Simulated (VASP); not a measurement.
# Cd3Re (Pm-3m) in VASP: further runs

Cd3Re is run at these levels: PBEsol; tasks: single point, relaxation of volume and atoms at fixed shape.

All numbers are computed with VASP 6.6.1; they aren't measurements. Logs are shortened: lines on timing, memory, paths and dates and some standing lists are left out, and cuts for length are marked.

## 1. The cell of the first run

The structure is cubic, space group Pm-3m (No. 221). Conventional cell: a = 4.136 Å, b = 4.136 Å, c = 4.136 Å, α = 90.00°, β = 90.00°, γ = 90.00°. Cd (site symmetry 4/mmm) has 8 Cd at 2.92 Å and 4 Re at 2.92 Å within 3.9 Å. Within 3.9 Å of Re (site symmetry m-3m) lie 12 Cd at 2.92 Å.

## 2. Single point, PBEsol

Input file INCAR:

```
SYSTEM = Cd3Re
PREC     = Accurate       ! precision mode
ENCUT    = 520            ! plane-wave cutoff, eV
EDIFF    = 1E-6           ! SCF threshold, eV
ISMEAR   = 0              ! smearing method
SIGMA    = 0.05           ! smearing width, eV
LREAL    = .FALSE.        ! projectors in reciprocal space
LASPH    = .TRUE.         ! aspherical terms in the spheres
NELM     = 80             ! most SCF steps
ALGO     = Normal         ! electronic algorithm
ISIF     = 2              ! what is computed and relaxed
LWAVE    = .FALSE.        ! write WAVECAR
LCHARG   = .TRUE.         ! write CHGCAR
GGA      = PS             ! functional
LELF     = .TRUE.         ! ELF
LVHAR    = .TRUE.       
NBANDS   = 30             ! bands
```

Input file KPOINTS:

```
regular mesh
0
G
  5 5 5
  0 0 0
```

Input file POSCAR:

```
Cd3Re
1.0
    4.1357763050      0.0000000000      0.0000000000
    0.0000000000      4.1357763050      0.0000000000
    0.0000000000      0.0000000000      4.1357763050
Cd Re
3 1
Direct
    0.0000000000      0.0000000000      0.0000000000
    0.0000000000      0.5000000000      0.5000000000
    0.5000000000      0.0000000000      0.5000000000
    0.5000000000      0.5000000000      0.0000000000
```

Potentials or basis: VASP PAW PBE potentials, release 64 (Cd, Re).

Launch:

```bash
cat potpaw_PBE.64/Cd/POTCAR potpaw_PBE.64/Re/POTCAR > POTCAR
mpirun -np 1 vasp_std > vasp.out
```

OUTCAR:

```text
SYSTEM = Cd3Re
   PREC = Accurate
   ENCUT = 520
   EDIFF = 1E-6
   ISMEAR = 0
   LREAL = .FALSE.
   LASPH = .TRUE.
   NELM = 80
   ISIF = 2
   GGA = PS

 ion  position               nearest neighbor table
   1  0.000  0.000  0.000-   2 2.92   3 2.92   4 2.92   2 2.92   3 2.92   2 2.92   4 2.92   2 2.92
                             3 2.92   4 2.92   3 2.92   4 2.92
   2  0.000  0.500  0.500-   1 2.92   3 2.92   4 2.92   1 2.92   4 2.92   1 2.92   3 2.92   1 2.92
                             3 2.92   4 2.92   4 2.92   3 2.92
   3  0.500  0.000  0.500-   1 2.92   2 2.92   4 2.92   1 2.92   4 2.92   2 2.92   4 2.92   4 2.92
                             1 2.92   2 2.92   1 2.92   2 2.92
   4  0.500  0.500  0.000-   1 2.92   2 2.92   3 2.92   2 2.92   3 2.92   1 2.92   3 2.92   3 2.92
                             1 2.92   2 2.92   2 2.92   1 2.92

  LATTYP: Found a simple cubic cell.
 ALAT       =     4.1357763050

  Lattice vectors:

 A1 = (   4.1357763050,   0.0000000000,   0.0000000000)
 A2 = (   0.0000000000,   4.1357763050,   0.0000000000)
 A3 = (   0.0000000000,   0.0000000000,   4.1357763050)

Analysis of symmetry for initial positions (statically):
=====================================================================
 Subroutine PRICEL returns:
 Original cell was already a primitive cell.

 Routine SETGRP: Setting up the symmetry group for a
 simple cubic supercell.

 Subroutine GETGRP returns: Found 48 space group operations
 (whereof 16 operations were pure point group operations)
 out of a pool of 48 trial point group operations.

The static configuration has the point symmetry D_4h.
 The point group associated with its full space group is O_h .

Analysis of symmetry for dynamics (positions and initial velocities):
=====================================================================
 Subroutine PRICEL returns:
 Original cell was already a primitive cell.

 Routine SETGRP: Setting up the symmetry group for a
 simple cubic supercell.

 Subroutine GETGRP returns: Found 48 space group operations
 (whereof 16 operations were pure point group operations)
 out of a pool of 48 trial point group operations.

The dynamic configuration has the point symmetry D_4h.
 The point group associated with its full space group is O_h .

 Subroutine INISYM returns: Found 48 space group operations
 (whereof 16 operations are pure point group operations),
 and found     1 'primitive' translations

----------------------------------------------------------------------------------------

                                     Primitive cell

  volume of cell :      70.7410

  direct lattice vectors                    reciprocal lattice vectors
     4.135776305  0.000000000  0.000000000     0.241792574  0.000000000  0.000000000
     0.000000000  4.135776305  0.000000000     0.000000000  0.241792574  0.000000000
     0.000000000  0.000000000  4.135776305     0.000000000  0.000000000  0.241792574

  length of vectors
     4.135776305  4.135776305  4.135776305     0.241792574  0.241792574  0.241792574

  position of ions in fractional coordinates (direct lattice)
     0.000000000  0.000000000  0.000000000
     0.000000000  0.500000000  0.500000000
     0.500000000  0.000000000  0.500000000
     0.500000000  0.500000000  0.000000000

  ion indices of the primitive-cell ions
   primitive index   ion index
                 1           1
                 2           2
                 3           3
                 4           4

----------------------------------------------------------------------------------------

 KPOINTS: regular mesh

Automatic generation of k-mesh.
 Grid dimensions read from file:
 generate k-points for:    5    5    5

 Generating k-lattice:

  Cartesian coordinates                     Fractional coordinates (reciprocal lattice)
     0.048358515  0.000000000  0.000000000     0.200000000  0.000000000  0.000000000
     0.000000000  0.048358515  0.000000000     0.000000000  0.200000000  0.000000000
     0.000000000  0.000000000  0.048358515     0.000000000  0.000000000  0.200000000

  Length of vectors
     0.048358515  0.048358515  0.048358515

  Shift w.r.t. Gamma in fractional coordinates (k-lattice)
     0.000000000  0.000000000  0.000000000

 Subroutine IBZKPT returns following result:
 ===========================================

 Found     10 irreducible k-points:

 Following reciprocal coordinates:
            Coordinates               Weight
  0.000000  0.000000  0.000000      1.000000
  0.200000  0.000000  0.000000      6.000000
  0.400000  0.000000  0.000000      6.000000
  0.200000  0.200000  0.000000     12.000000
  0.400000  0.200000  0.000000     24.000000
  0.400000  0.400000  0.000000     12.000000
  0.200000  0.200000  0.200000      8.000000
  0.400000  0.200000  0.200000     24.000000
  0.400000  0.400000  0.200000     24.000000
  0.400000  0.400000  0.400000      8.000000
   k-points           NKPTS =     10   k-points in BZ     NKDIM =     10   number of bands    NBANDS=     30
   number of dos      NEDOS =    301   number of ions     NIONS =      4
   total plane-waves  NPLWV =  32768
   dimension x,y,z NGX =    32 NGY =   32 NGZ =   32
   dimension x,y,z NGXF=    64 NGYF=   64 NGZF=   64
   ions per type =               3   1
   NGX,Y,Z   is equivalent  to a cutoff of  12.86, 12.86, 12.86 a.u.
   NGXF,Y,Z  is equivalent  to a cutoff of  25.73, 25.73, 25.73 a.u.
 SYSTEM =  Cd3Re
   PREC   = accura    normal or accurate (medium, high low for compatibility)
   ISTART =      0    job   : 0-new  1-cont  2-samecut
   ICHARG =      2    charge: 1-file 2-atom 10-const
   ISPIN  =      1    spin polarized calculation?
   LNONCOLLINEAR =      F non collinear calculations
   LSORBIT =      F    spin-orbit coupling
   LASPH  =      T    aspherical Exc in radial PAW
   ENCUT  =  520.0 eV  38.22 Ry    6.18 a.u.   7.69  7.69  7.69*2*pi/ulx,y,z
   NELM   =     80;   NELMIN=  2; NELMDL= -5     # of ELM steps
   EDIFF  = 0.1E-05   stopping-criterion for ELM
   LREAL  =      F    real-space projection
   EDIFFG = 0.1E-04   stopping-criterion for IOM
   NSW    =      0    number of steps for IOM
   IBRION =     -1    ionic relax: 0-MD 1-quasi-New 2-CG
   NFREE  =      0    steps in history (QN), initial steepest desc. (CG)
   ISIF   =      2    stress and relaxation
   ISYM   =      2    0-nonsym 1-usesym 2-fastsym
   POTIM  = 0.5000    time-step for ionic-motion
   TEBEG  =    0.0;   TEEND  =   0.0 temperature during run
   PSTRESS=    0.0 pullay stress
   NELECT =      43.0000    total number of electrons
   NUPDOWN=      -1.0000    fix difference up-down
   EMIN   =  10.00;   EMAX   =-10.00  energy-range for DOS
   EFERMI =   0.00;   METHOD = LEGACY
   ISMEAR =     0;   SIGMA  =   0.05  broadening in eV -4-tet -1-fermi 0-gaus
   EFERMI_NEDOS =   21; number of points for ismear=-14 and -15
   IALGO  =     38    algorithm
   IMIX   =      4    mixing-type and parameters
     AMIX     =   0.40;   BMIX     =  1.00
     AMIX_MAG =   1.60;   BMIX_MAG =  1.00
  volume/ion in A,a.u.               =      17.69       119.35
  Fermi-wavevector in a.u.,A,eV,Ry     =   1.386779  2.620632 26.166128  1.923156
  Thomas-Fermi vector in A             =   2.511063
   LORBIT       =      0    0 simple, 1 ext, 2 COOP (PROOUT), +10 PAW based schemes
   GGA     = PS    functional components
   LHFCALC =     F    Hartree Fock is set to
   AEXX    =    0.0000 exact exchange contribution
   IVDW    =     0    specifies the selected vdW correction
   LEPSILON=     F    determine dielectric tensor
   LRPA    =     F    only Hartree local field effects (RPA)
 non-spin polarized calculation
 Gauss-broadening in eV      SIGMA  =   0.05
  energy-cutoff  :      520.00
  volume of cell :       70.74
 maximum number of plane-waves:      1935
 NGX is ok and might be reduce to    32
   NGX = 15   NGY = 15   NGZ = 15

 number of electron      42.9999994 magnetization

 Free energy of the ion-electron system (eV)
  ---------------------------------------------------
  ext. energy  EPLUGINS =         0.00000000
  ---------------------------------------------------
  free energy    TOTEN  =       -14.69256498 eV

  energy without entropy =      -14.68494798  energy(sigma->0) =      -14.68875648

 E-fermi :   4.4570     XC(G=0): -12.4430

 val. band max:        4.4499069856   @ k =   0.4000   0.2000   0.2000
 cond. band min:       4.4967832495   @ k =   0.2000   0.0000   0.0000
 fundamental gap:      0.0468762639
 Fermi energy:         4.4570083300

 k-point     1 :       0.0000    0.0000    0.0000
  band No.  band energies     occupation
      1      -6.0137      2.00000
      2      -5.6509      2.00000
      3      -5.6509      2.00000
      4      -5.6509      2.00000
      5      -5.3864      2.00000
      6      -5.3116      2.00000
[... 22 lines left out ...]
     29      12.2782      0.00000
     30      12.2782      0.00000

 k-point     2 :       0.2000    0.0000    0.0000
  band No.  band energies     occupation
      1      -5.8478      2.00000
      2      -5.5902      2.00000
      3      -5.5021      2.00000
      4      -5.5021      2.00000
      5      -5.2356      2.00000
      6      -5.1493      2.00000
[... 22 lines left out ...]
     29      11.9682      0.00000
     30      12.4006      0.00000

 k-point     3 :       0.4000    0.0000    0.0000
  band No.  band energies     occupation
      1      -5.5043      2.00000
      2      -5.4730      2.00000
      3      -5.0913      2.00000
      4      -5.0913      2.00000
      5      -5.0881      2.00000
      6      -4.7925      2.00000
[... 22 lines left out ...]
     29      10.3487      0.00000
     30      13.1507      0.00000

 k-point     4 :       0.2000    0.2000    0.0000
  band No.  band energies     occupation
      1      -5.7129      2.00000
      2      -5.4965      2.00000
      3      -5.4004      2.00000
      4      -5.3986      2.00000
      5      -5.1073      2.00000
      6      -5.0187      2.00000
[... 154 lines left out ...]
     29      12.8315      0.00000
     30      13.7786      0.00000

 k-point     9 :       0.4000    0.4000    0.2000
  band No.  band energies     occupation
      1      -5.4125      2.00000
      2      -5.2425      2.00000
      3      -5.1970      2.00000
      4      -5.1779      2.00000
      5      -4.8984      2.00000
      6      -4.8352      2.00000
[... 22 lines left out ...]
     29      13.6704      0.00000
     30      15.3165      0.00000

 k-point    10 :       0.4000    0.4000    0.4000
  band No.  band energies     occupation
      1      -5.5350      2.00000
      2      -5.5046      2.00000
      3      -5.4038      2.00000
      4      -5.4038      2.00000
      5      -4.8629      2.00000
      6      -4.8629      2.00000
[... 22 lines left out ...]
     29      17.1567      0.00000
     30      17.1567      0.00000

------------------------ aborting loop because EDIFF is reached ----------------------------------------

  FORCE on cell =-STRESS in cart. coord.  units (eV):
  Direction    XX          YY          ZZ          XY          YZ          ZX
  --------------------------------------------------------------------------------------
  -------------------------------------------------------------------------------------
  Total        0.3847333      0.3847333      0.3847333      0.0000000     -0.0000000      0.0000000
  in kB        8.7136317      8.7136317      8.7136317      0.0000000     -0.0000000      0.0000000
  external PRESSURE =       8.7136317 kB  Pullay stress =       0.0000000 kB

 VOLUME and BASIS-vectors are now :
 -----------------------------------------------------------------------------
  energy-cutoff  :      520.00
  volume of cell :       70.74
      direct lattice vectors                 reciprocal lattice vectors
     4.135776305  0.000000000  0.000000000     0.241792574  0.000000000  0.000000000
     0.000000000  4.135776305  0.000000000     0.000000000  0.241792574  0.000000000
     0.000000000  0.000000000  4.135776305     0.000000000  0.000000000  0.241792574

 POSITION                                       TOTAL-FORCE (eV/Angst)
 -----------------------------------------------------------------------------------
      0.00000      0.00000      0.00000         0.000000      0.000000      0.000000
      0.00000      2.06789      2.06789         0.000000      0.000000      0.000000
      2.06789      0.00000      2.06789         0.000000      0.000000      0.000000
      2.06789      2.06789      0.00000         0.000000      0.000000      0.000000
 -----------------------------------------------------------------------------------
    total drift:                                0.000000      0.000000     -0.000000

  FREE ENERGIE OF THE ION-ELECTRON SYSTEM (eV)
  ---------------------------------------------------
  free  energy   TOTEN  =       -14.6925649838 eV

  energy  without entropy=      -14.6849479843  energy(sigma->0) =      -14.68875648
```

Run time: 13 s. Hardware: 1 thread of AMD EPYC 9R45 (Zen 5), shared host; peak memory 0.15 GiB.

What came out:

```
Free energy            : -14.6926 eV
Pressure               : 0.9 GPa
Band gap on the k mesh : zero (an odd number of electrons rules out a gap without spin polarisation)
```

Caveat: the PAW data sets were made with another functional, which shifts forces and pressure a little; spin-orbit coupling is left out, which moves the levels of the heavy elements.

(Continued in part 2 of 2.)
